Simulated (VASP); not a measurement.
# Zn7CdSe8 (F-43m) in VASP: notebook

One crystal, Zn7CdSe8, is run at these levels: PBEsol; tasks: band structure.

Program: VASP 6.6.1. These are calculated values, not measurements. Logs are shortened: lines on timing, memory, paths and dates and some standing lists are left out, and cuts for length are marked.

### Step 1. The crystal as given

The structure is cubic, space group F-43m (No. 216). Conventional cell: a = 11.397 Å, b = 11.397 Å, c = 11.397 Å, α = 90.00°, β = 90.00°, γ = 90.00°. Cd (site symmetry -43m) has 4 Se at 2.58 Å as nearest neighbours. Zn (site symmetry 2mm) has 4 Se at 2.44 to 2.46 Å as nearest neighbours. Zn (site symmetry -43m) has 4 Se at 2.47 Å as nearest neighbours. Se (site symmetry 3m) is surrounded by 3 Zn at 2.44 Å and 1 Cd at 2.58 Å. Around Se (site symmetry 3m) lie 4 Zn at 2.46 to 2.47 Å.

The cell was built by a generator and needn't be a form met in nature.

### Step 2. Band structure, PBEsol

Input file INCAR:

```
SYSTEM = Zn7CdSe8
ALGO = Fast
EDIFF = 1E-6
ENCUT = 520
GGA = PS
ICORELEVEL = 1
ISIF = 2
ISMEAR = 0
KPAR = 4
LASPH = .TRUE.
LCHARG = .FALSE.
LREAL = .FALSE.
LWAVE = .FALSE.
NBANDS = 86
NELM = 80
PREC = Accurate
SIGMA = 0.03
```

Input file KPOINTS:

```
k-points
0
G
  4 4 4
  0 0 0
```

Input file POSCAR:

```
Zn7CdSe8                                
1.0
   -5.6982600659     -0.0000000000      5.6982600659
   -5.6982600659     -5.6982600659     -0.0000000000
    0.0000000000     -5.6982600659      5.6982600659
  Cd              Zn              Se            
     1     7     8
Direct
     0.0000000000000000    0.5000000000000000    1.0000000000000000
     0.9990600794051678    0.0009399205948322    0.9990600794051678
     0.9990600794051678    0.4990600794051678    0.5009399205948322
     0.9990600794051678    0.0009399205948322    0.5009399205948322
     0.5009399205948322    0.4990600794051678    0.9990600794051678
     0.5009399205948322    0.0009399205948322    0.9990600794051678
     0.5009399205948322    0.4990600794051678    0.5009399205948322
     0.5000000000000000    1.0000000000000000    0.5000000000000000
     0.1308235931793991    0.1075292204618099    0.1308235931793991
     0.1308235931793991    0.6308235931793991    0.1308235931793991
     0.1248358275794743    0.1250547241401776    0.6250547241401776
     0.1308235931793991    0.6308235931793991    0.6075292204618099
     0.6250547241401776    0.1250547241401776    0.1248358275794743
     0.6075292204618099    0.6308235931793991    0.1308235931793991
     0.6250547241401776    0.1250547241401776    0.6250547241401776
     0.6250547241401776    0.6248358275794743    0.6250547241401776
```

Input file KPOINTS_OPT:

```
explicit points
6
Reciprocal
 0.0000000000  0.0000000000  0.0000000000 1
 0.3750000000  0.3750000000  0.7500000000 1
 0.5000000000  0.5000000000  0.5000000000 1
 0.6250000000  0.2500000000  0.6250000000 1
 0.5000000000  0.2500000000  0.7500000000 1
 0.5000000000  0.0000000000  0.5000000000 1
```

Potentials or basis: VASP PAW PBE potentials, release 64 (Cd, Zn, Se).

Command:

```
$ cat potpaw_PBE.64/Cd/POTCAR potpaw_PBE.64/Zn/POTCAR potpaw_PBE.64/Se/POTCAR > POTCAR
$ mpirun -np 4 vasp_std > vasp.out
```

OUTCAR:

```text
SYSTEM = Zn7CdSe8
   EDIFF = 1E-6
   ENCUT = 520
   GGA = PS
   ISIF = 2
   ISMEAR = 0
   LASPH = .TRUE.
   LREAL = .FALSE.
   NELM = 80
   PREC = Accurate

 ion  position               nearest neighbor table
   1  0.000  0.500  0.000-   9 2.58  12 2.58  14 2.58  10 2.58
   2  0.999  0.001  0.999-  10 2.44   9 2.44  11 2.46  13 2.46
   3  0.999  0.499  0.501-  10 2.44  12 2.44  11 2.46  16 2.46
   4  0.999  0.001  0.501-   9 2.44  12 2.44  15 2.46  11 2.46
   5  0.501  0.499  0.999-  10 2.44  14 2.44  13 2.46  16 2.46
   6  0.501  0.001  0.999-   9 2.44  14 2.44  15 2.46  13 2.46
[... 8 lines left out ...]
  15  0.625  0.125  0.625-   4 2.46   6 2.46   7 2.46   8 2.47
  16  0.625  0.625  0.625-   3 2.46   5 2.46   7 2.46   8 2.47

  LATTYP: Found a face centered cubic cell.
 ALAT       =    11.3965201318

  Lattice vectors:

 A1 = (  -5.6982600659,   0.0000000000,   5.6982600659)
 A2 = (  -5.6982600659,  -5.6982600659,   0.0000000000)
 A3 = (   0.0000000000,  -5.6982600659,   5.6982600659)

Analysis of symmetry for initial positions (statically):
=====================================================================
 Subroutine PRICEL returns:
 Original cell was already a primitive cell.

 Routine SETGRP: Setting up the symmetry group for a
 face centered cubic supercell.

 Subroutine GETGRP returns: Found 24 space group operations
 (whereof  4 operations were pure point group operations)
 out of a pool of 48 trial point group operations.

The static configuration has the point symmetry C_2v.
 The point group associated with its full space group is T_d .

Analysis of symmetry for dynamics (positions and initial velocities):
=====================================================================
 Subroutine PRICEL returns:
 Original cell was already a primitive cell.

 Routine SETGRP: Setting up the symmetry group for a
 face centered cubic supercell.

 Subroutine GETGRP returns: Found 24 space group operations
 (whereof  4 operations were pure point group operations)
 out of a pool of 48 trial point group operations.

The dynamic configuration has the point symmetry C_2v.
 The point group associated with its full space group is T_d .

 Subroutine INISYM returns: Found 24 space group operations
 (whereof  4 operations are pure point group operations),
 and found     1 'primitive' translations

----------------------------------------------------------------------------------------

                                     Primitive cell

  volume of cell :     370.0469

  direct lattice vectors                    reciprocal lattice vectors
    -5.698260066  0.000000000  5.698260066    -0.087746083  0.087746083  0.087746083
    -5.698260066 -5.698260066  0.000000000    -0.087746083 -0.087746083 -0.087746083
     0.000000000 -5.698260066  5.698260066     0.087746083 -0.087746083  0.087746083

  length of vectors
     8.058556667  8.058556667  8.058556667     0.151980674  0.151980674  0.151980674

  position of ions in fractional coordinates (direct lattice)
     0.000000000  0.500000000  0.000000000
     0.999060079  0.000939921  0.999060079
     0.999060079  0.499060079  0.500939921
     0.999060079  0.000939921  0.500939921
     0.500939921  0.499060079  0.999060079
     0.500939921  0.000939921  0.999060079
[... 8 lines left out ...]
     0.625054724  0.125054724  0.625054724
     0.625054724  0.624835828  0.625054724

  ion indices of the primitive-cell ions
   primitive index   ion index
                 1           1
                 2           2
                 3           3
                 4           4
                 5           5
                 6           6
[... 8 lines left out ...]
                15          15
                16          16

----------------------------------------------------------------------------------------

 KPOINTS: k-points

Automatic generation of k-mesh.
 Grid dimensions read from file:
 generate k-points for:    4    4    4

 Generating k-lattice:

  Cartesian coordinates                     Fractional coordinates (reciprocal lattice)
    -0.021936521  0.021936521  0.021936521     0.250000000  0.000000000  0.000000000
    -0.021936521 -0.021936521 -0.021936521     0.000000000  0.250000000  0.000000000
     0.021936521 -0.021936521  0.021936521     0.000000000  0.000000000  0.250000000

  Length of vectors
     0.037995168  0.037995168  0.037995168

  Shift w.r.t. Gamma in fractional coordinates (k-lattice)
     0.000000000  0.000000000  0.000000000

 Subroutine IBZKPT returns following result:
 ===========================================

 Found      8 irreducible k-points:

 Following reciprocal coordinates:
            Coordinates               Weight
  0.000000  0.000000  0.000000      1.000000
  0.250000  0.000000  0.000000      8.000000
  0.500000  0.000000  0.000000      4.000000
  0.250000  0.250000  0.000000      6.000000
  0.500000  0.250000  0.000000     24.000000
 -0.250000  0.250000  0.000000     12.000000
  0.500000  0.500000  0.000000      3.000000
 -0.250000  0.500000  0.250000      6.000000
   k-points           NKPTS =      8   k-points in BZ     NKDIM =      8   number of bands    NBANDS=     86
   number of dos      NEDOS =    301   number of ions     NIONS =     16
   total plane-waves  NPLWV = 216000
   dimension x,y,z NGX =    60 NGY =   60 NGZ =   60
   dimension x,y,z NGXF=   120 NGYF=  120 NGZF=  120
   ions per type =               1   7   8
   NGX,Y,Z   is equivalent  to a cutoff of  12.38, 12.38, 12.38 a.u.
   NGXF,Y,Z  is equivalent  to a cutoff of  24.76, 24.76, 24.76 a.u.
 SYSTEM =  Zn7CdSe8
   PREC   = accura    normal or accurate (medium, high low for compatibility)
   ISTART =      0    job   : 0-new  1-cont  2-samecut
   ICHARG =      2    charge: 1-file 2-atom 10-const
   ISPIN  =      1    spin polarized calculation?
   LNONCOLLINEAR =      F non collinear calculations
   LSORBIT =      F    spin-orbit coupling
   LASPH  =      T    aspherical Exc in radial PAW
   ENCUT  =  520.0 eV  38.22 Ry    6.18 a.u.  14.98 14.98 14.98*2*pi/ulx,y,z
   NELM   =     80;   NELMIN=  2; NELMDL= -5     # of ELM steps
   EDIFF  = 0.1E-05   stopping-criterion for ELM
   LREAL  =      F    real-space projection
   EDIFFG = 0.1E-04   stopping-criterion for IOM
   NSW    =      0    number of steps for IOM
   IBRION =     -1    ionic relax: 0-MD 1-quasi-New 2-CG
   NFREE  =      0    steps in history (QN), initial steepest desc. (CG)
   ISIF   =      2    stress and relaxation
   ISYM   =      2    0-nonsym 1-usesym 2-fastsym
   POTIM  = 0.5000    time-step for ionic-motion
   TEBEG  =    0.0;   TEEND  =   0.0 temperature during run
   PSTRESS=    0.0 pullay stress
   NELECT =     144.0000    total number of electrons
   NUPDOWN=      -1.0000    fix difference up-down
   EMIN   =  10.00;   EMAX   =-10.00  energy-range for DOS
   EFERMI =   0.00;   METHOD = LEGACY
   ISMEAR =     0;   SIGMA  =   0.03  broadening in eV -4-tet -1-fermi 0-gaus
   EFERMI_NEDOS =   21; number of points for ismear=-14 and -15
   IALGO  =     68    algorithm
   IMIX   =      4    mixing-type and parameters
     AMIX     =   0.40;   BMIX     =  1.00
     AMIX_MAG =   1.60;   BMIX_MAG =  1.00
  volume/ion in A,a.u.               =      23.13       156.07
  Fermi-wavevector in a.u.,A,eV,Ry     =   1.195208  2.258615 19.436216  1.428522
  Thomas-Fermi vector in A             =   2.331179
   LORBIT       =      0    0 simple, 1 ext, 2 COOP (PROOUT), +10 PAW based schemes
   GGA     = PS    functional components
   LHFCALC =     F    Hartree Fock is set to
   AEXX    =    0.0000 exact exchange contribution
   IVDW    =     0    specifies the selected vdW correction
   LEPSILON=     F    determine dielectric tensor
   LRPA    =     F    only Hartree local field effects (RPA)
 non-spin polarized calculation
 RMM-DIIS sequential band-by-band and
 Gauss-broadening in eV      SIGMA  =   0.03
  energy-cutoff  :      520.00
  volume of cell :      370.05
 maximum number of plane-waves:     10002
   NGX = 29   NGY = 29   NGZ = 29

 number of electron     144.0000095 magnetization

 Free energy of the ion-electron system (eV)
  ---------------------------------------------------
  ext. energy  EPLUGINS =         0.00000000
  ---------------------------------------------------
  free energy    TOTEN  =       -53.42787332 eV

  energy without entropy =      -53.42787332  energy(sigma->0) =      -53.42787332

 the core state eigenenergies are
   1-  1s -26514.0288  2s  -3931.2175  2p  -3526.4714  3s   -728.0689  3p   -595.3581
       3d   -387.8124  4s   -100.2095  4p    -61.2617
   2-  1s  -9519.2811  2s  -1152.7948  2p   -998.4500  3s   -123.8068  3p    -77.9695

   3-  1s  -9519.2811  2s  -1152.7948  2p   -998.4500  3s   -123.8068  3p    -77.9695

   4-  1s  -9519.2811  2s  -1152.7948  2p   -998.4500  3s   -123.8068  3p    -77.9695

   5-  1s  -9519.2811  2s  -1152.7948  2p   -998.4500  3s   -123.8068  3p    -77.9695

   6-  1s  -9519.2811  2s  -1152.7948  2p   -998.4500  3s   -123.8068  3p    -77.9695

   7-  1s  -9519.2811  2s  -1152.7948  2p   -998.4500  3s   -123.8068  3p    -77.9695

   8-  1s  -9519.3257  2s  -1152.8294  2p   -998.4856  3s   -123.8472  3p    -78.0102

   9-  1s -12495.2202  2s  -1598.7579  2p  -1405.1025  3s   -205.4773  3p   -144.9496
       3d    -45.1412
  10-  1s -12495.2202  2s  -1598.7579  2p  -1405.1025  3s   -205.4773  3p   -144.9496
       3d    -45.1412
  11-  1s -12495.4306  2s  -1598.9548  2p  -1405.3014  3s   -205.6498  3p   -145.1213
       3d    -45.3102
  12-  1s -12495.2202  2s  -1598.7579  2p  -1405.1025  3s   -205.4773  3p   -144.9496
       3d    -45.1412
  13-  1s -12495.4306  2s  -1598.9548  2p  -1405.3014  3s   -205.6498  3p   -145.1213
       3d    -45.3102
  14-  1s -12495.2202  2s  -1598.7579  2p  -1405.1025  3s   -205.4773  3p   -144.9496
       3d    -45.1412
  15-  1s -12495.4306  2s  -1598.9548  2p  -1405.3014  3s   -205.6498  3p   -145.1213
       3d    -45.3102
  16-  1s -12495.4306  2s  -1598.9548  2p  -1405.3014  3s   -205.6498  3p   -145.1213
       3d    -45.3102

 E-fermi :   1.6853     XC(G=0):  -9.5262

 val. band max:        1.5102431852   @ k =   0.0000   0.0000   0.0000
 cond. band min:       2.5683818031   @ k =   0.0000   0.0000   0.0000
 fundamental gap:      1.0581386179
 Fermi energy:         1.6853304120

 k-point     1 :       0.0000    0.0000    0.0000
  band No.  band energies     occupation
      1     -11.7765      2.00000
      2     -11.0210      2.00000
      3     -11.0210      2.00000
      4     -11.0210      2.00000
      5     -10.9894      2.00000
      6     -10.7547      2.00000
[... 76 lines left out ...]
     83       4.9770      0.00000
     84       7.2180      0.00000

 k-point     2 :       0.2500    0.0000    0.0000
  band No.  band energies     occupation
      1     -11.6800      2.00000
      2     -11.1466      2.00000
      3     -10.9864      2.00000
      4     -10.9864      2.00000
      5     -10.9640      2.00000
      6     -10.7974      2.00000
[... 511 lines left out ...]
     83       6.9367      0.00000
     84       7.0187      0.00000

 k-point     8 :      -0.2500    0.5000    0.2500
  band No.  band energies     occupation
      1     -11.2872      2.00000
      2     -11.2458      2.00000
      3     -11.2427      2.00000
      4     -11.1327      2.00000
      5     -10.8566      2.00000
      6     -10.8269      2.00000
[... 76 lines left out ...]
     83       6.3775      0.00000
     84       6.3896      0.00000
 [bands above 84 left out]

------------------------ aborting loop because EDIFF is reached ----------------------------------------

  FORCE on cell =-STRESS in cart. coord.  units (eV):
  Direction    XX          YY          ZZ          XY          YZ          ZX
  --------------------------------------------------------------------------------------
  -------------------------------------------------------------------------------------
  Total        0.0361837      0.0361837      0.0361837      0.0000000      0.0000000      0.0000000
  in kB        0.1566631      0.1566631      0.1566631      0.0000000      0.0000000      0.0000000
  external PRESSURE =       0.1566631 kB  Pullay stress =       0.0000000 kB

 VOLUME and BASIS-vectors are now :
 -----------------------------------------------------------------------------
  energy-cutoff  :      520.00
  volume of cell :      370.05
      direct lattice vectors                 reciprocal lattice vectors
    -5.698260066  0.000000000  5.698260066    -0.087746083  0.087746083  0.087746083
    -5.698260066 -5.698260066  0.000000000    -0.087746083 -0.087746083 -0.087746083
     0.000000000 -5.698260066  5.698260066     0.087746083 -0.087746083  0.087746083

 POSITION                                       TOTAL-FORCE (eV/Angst)
 -----------------------------------------------------------------------------------
     -2.84913     -2.84913      0.00000        -0.000000     -0.000000      0.000000
     -5.69826     -5.69826     11.38581        -0.000000     -0.000000      0.000273
     -8.53668     -5.69826      8.54739        -0.000273     -0.000000      0.000000
     -5.69826     -2.85984      8.54739        -0.000000      0.000273      0.000000
     -5.69826     -8.53668      8.54739        -0.000000     -0.000273      0.000000
     -2.85984     -5.69826      8.54739         0.000273     -0.000000      0.000000
[... 8 lines left out ...]
     -4.27432     -4.27432      7.12345         0.002038      0.002038     -0.002038
     -7.12220     -7.12220      7.12345        -0.002038     -0.002038     -0.002038
 -----------------------------------------------------------------------------------
    total drift:                                0.000000     -0.000001      0.000001

  FREE ENERGIE OF THE ION-ELECTRON SYSTEM (eV)
  ---------------------------------------------------
  free  energy   TOTEN  =       -53.4278733201 eV

  energy  without entropy=      -53.4278733201  energy(sigma->0) =      -53.42787332
```

Run time: 77 s. Hardware: 4 MPI ranks of Intel Xeon 6975P-C (Granite Rapids), shared host; peak memory 0.59 GiB.

What came out:

```yaml
Free_energy: -53.4279 eV
Pressure: 0.0 GPa
Largest_force: 0.004 eV/Å
Band_gap_on_the_k_mesh: 1.06 eV, direct
Band_gap_along_the_path: 1.06 eV, direct
```

Forces in eV/Å, atoms in the order of the input:
```
Cd   0.000  0.000  0.000
Zn   0.000  0.000  0.000
Zn   0.000  0.000  0.000
Zn   0.000  0.000  0.000
Zn   0.000  0.000  0.000
Zn   0.000  0.000  0.000
Zn   0.000  0.000  0.000
Zn   0.000  0.000  0.000
Se   0.000  0.000  0.000
Se   0.000  0.000  0.000
Se  -0.002  0.002  0.002
Se   0.000  0.000  0.000
Se   0.002 -0.002  0.002
Se   0.000  0.000  0.000
Se   0.002  0.002 -0.002
Se  -0.002 -0.002 -0.002
```

Core levels (eV, on the scale of the bands):
```
atom                                                                                     levels
1 Cd  1s -26514.0, 2s -3931.2, 2p -3526.5, 3s -728.1, 3p -595.4, 3d -387.8, 4s -100.2, 4p -61.3
2 Zn                                     1s -9519.3, 2s -1152.8, 2p -998.5, 3s -123.8, 3p -78.0
3 Zn                                     1s -9519.3, 2s -1152.8, 2p -998.5, 3s -123.8, 3p -78.0
4 Zn                                     1s -9519.3, 2s -1152.8, 2p -998.5, 3s -123.8, 3p -78.0
5 Zn                                     1s -9519.3, 2s -1152.8, 2p -998.5, 3s -123.8, 3p -78.0
6 Zn                                     1s -9519.3, 2s -1152.8, 2p -998.5, 3s -123.8, 3p -78.0
```

Caveat: the PAW data sets were made with another functional, which shifts forces and pressure a little. A hybrid or GW would open this gap; PBEsol tends to underestimate it.

### Step 3. Band structure, PBEsol, spin-orbit coupling, no magnetisation

Input file INCAR:

```
SYSTEM = Zn7CdSe8
ALGO = Fast
EDIFF = 1E-6
ENCUT = 520
GGA = PS
GGA_COMPAT = .FALSE.
ISIF = 2
ISMEAR = 0
KPAR = 4
LASPH = .TRUE.
LCHARG = .FALSE.
LNONCOLLINEAR = .TRUE.
LORBIT = 11
LREAL = .FALSE.
LSORBIT = .TRUE.
LWAVE = .FALSE.
MAGMOM = 0 0 0 0 0 0 0 0 0 0 0 0 0 0 0 0 0 0 0 0 0 0 0 0 0 0 0 0 0 0 0 0 0 0 0 0 0 0 0 0 0 0 0 0 0 0 0 0
NBANDS = 172
NELM = 80
PREC = Accurate
SIGMA = 0.03
```

KPOINTS is that of step 2.

POSCAR is that of step 2.

KPOINTS_OPT is that of step 2.

Potentials or basis: VASP PAW PBE potentials, release 64 (Cd, Zn, Se).

Command:

```
$ cat potpaw_PBE.64/Cd/POTCAR potpaw_PBE.64/Zn/POTCAR potpaw_PBE.64/Se/POTCAR > POTCAR
$ mpirun -np 4 vasp_ncl > vasp.out
```

Wall time 9.4 min (4 MPI ranks of Intel Xeon 6975P-C (Granite Rapids), shared host); peak memory 2 GiB.

Results (log left out):

```yaml
Free_energy: -53.6373 eV
Pressure: 0.0 GPa
Largest_force: 0.004 eV/Å
Valence_electrons_inside_the_program's_atomic_spheres: Cd 10.38; Zn 10.78, 10.75; Se 3.89, 3.87
```

Forces on the atoms (eV/Å):
```
Cd   0.000  0.000  0.000
Zn   0.000  0.000  0.000
Zn   0.000  0.000  0.000
Zn   0.000  0.000  0.000
Zn   0.000  0.000  0.000
Zn   0.000  0.000  0.000
Zn   0.000  0.000  0.000
Zn   0.000  0.000  0.000
Se  -0.001 -0.001 -0.001
Se   0.001  0.001 -0.001
Se  -0.002  0.002  0.002
Se   0.001 -0.001  0.001
Se   0.002 -0.002  0.002
Se  -0.001  0.001  0.001
Se   0.002  0.002 -0.002
Se  -0.002 -0.002 -0.002
```

Caveat: the PAW data sets were made with another functional, which shifts forces and pressure a little.
